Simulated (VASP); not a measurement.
These are PBEsol GGA, VASP's PBE PAW potentials (set 64) (plane waves; VASP 6.6.1) values and carry that method's errors.

The input files of a VASP run:

**KPOINTS**
```
K-points
0
gamma
12 12 12
```

### POSCAR
```
TbN
1
    0.0000000000     2.4441081253     2.4441081253
    2.4441081253     0.0000000000     2.4441081253
    2.4441081253     2.4441081253     0.0000000000
Tb N
1 1
Direct
  0.5000000000   0.5000000000   0.5000000000
  0.0000000000   0.0000000000   0.0000000000
```

**INCAR**
```
# general
SYSTEM  = TbN
PREC    = Accurate
ENCUT   = 520   # plane-wave cut-off (eV)
LREAL   = .False.   # projection in real space or not
LASPH   = .True.   # aspherical one-centre terms

# electronic loop
EDIFF   = 1E-8
NELM    = 100   # most electronic steps
ALGO    = Normal
LMAXMIX = 6   # l cut-off of mixed one-centre charges

# smearing
ISMEAR  = 1
SIGMA   = 0.1   # width (eV)

# functional
GGA     = PS   # PBEsol

# ions
IBRION  = 1   # quasi-Newton
NSW     = 30
ISIF    = 2   # forces and stress, cell fixed
EDIFFG  = -0.001   # ionic stop

# output
LWAVE   = .False.
LCHARG  = .False.
```

POTCAR, in this order: Tb_3 N (PBE.64 set). Program: vasp_std.

The 4f electrons are frozen in the core of the lanthanide potential, so 4f levels, which can set the real gap, and their magnetism are missing.

Task: What does the run give for the energy per atom (σ→0), band gap (on the k-mesh)?

Result: 
```yaml
energy per atom (σ→0): -8.599 eV/atom
band gap (on the k-mesh): none (metal, semimetal or under 0.01 eV)
```

File OSZICAR:
```
...
DAV:   9    -0.171968994821E+02    0.48777E-02   -0.18832E-02  1845   0.104E+00    0.552E-01
DAV:  10    -0.171970167581E+02   -0.11728E-03   -0.49168E-04  1836   0.256E-01    0.434E-01
DAV:  11    -0.171969753391E+02    0.41419E-04   -0.12177E-04  1826   0.903E-02    0.243E-02
DAV:  12    -0.171969750586E+02    0.28045E-06   -0.25415E-06  2042   0.190E-02    0.787E-03
DAV:  13    -0.171969751000E+02   -0.41392E-07   -0.90658E-08  2006   0.287E-03    0.454E-03
DAV:  14    -0.171969751222E+02   -0.22146E-07   -0.60373E-09  1005   0.890E-04    0.421E-04
DAV:  15    -0.171969751290E+02   -0.68356E-08   -0.45262E-09   945   0.507E-04
   1 F= -.17196975E+02 E0= -.17197004E+02  d E =-.171970E+02
```

The structure comes from a computed database's TbN entry (Fm-3m); how it stands against other phases isn't given here. It was relaxed first. The start is the result of an earlier pass.
